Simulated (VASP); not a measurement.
Input:

```
CELL_PARAMETERS angstrom
      1.21828    -2.11013     0.00000
      1.21828     2.11013     0.00000
      0.00000     0.00000     7.12030
ATOMIC_POSITIONS crystal
  C  0.00000 0.00000 0.25000
  C  0.00000 0.00000 0.75000
  C  0.33333 0.66667 0.25000
  C  0.66667 0.33333 0.75000
```

All values below come from PBEsol GGA, VASP's PBE PAW potentials (set 64) (plane waves; VASP). Settings: 520 eV cut-off, 10×10×3 Γ-centred mesh, Gaussian smearing of 0.050 eV, potentials C.

Without a dispersion term in the relaxation, distances and binding between the weakly bound layers, chains or molecules are unreliable, and so is what depends on them.

Task: The ions and cell shape at fixed volume are relaxed. Give the cell that the relaxation ends in.

Result: 
```
CELL_PARAMETERS angstrom
      1.22983    -2.13013     0.00000
      1.22983     2.13013     0.00000
      0.00000     0.00000     6.98719
ATOMIC_POSITIONS crystal
  C  0.00000 0.00000 0.25000
  C  0.00000 0.00000 0.75000
  C  0.33333 0.66667 0.25000
  C  0.66667 0.33333 0.75000
```
Space group P6_3/mmc (194), at a tolerance of 0.03 Å.

Task: How much energy does the relaxation gain?

Result: The energy (σ→0) changes by -6.4 meV/atom, in 3 ionic steps.

```csv
step,E(σ→0) (eV),max force (eV/Å),pressure (GPa),volume (Å³)
1,-38.5600,0.000,8.20,36.61
2,-38.5849,0.000,-0.79,36.61
3,-38.5856,0.000,0.51,36.61
```

The compound is C in the graphite structure. This cell is one point of a volume scan, at 0.97 of the reference volume. Symmetry was kept, so distortions that lower it aren't found.
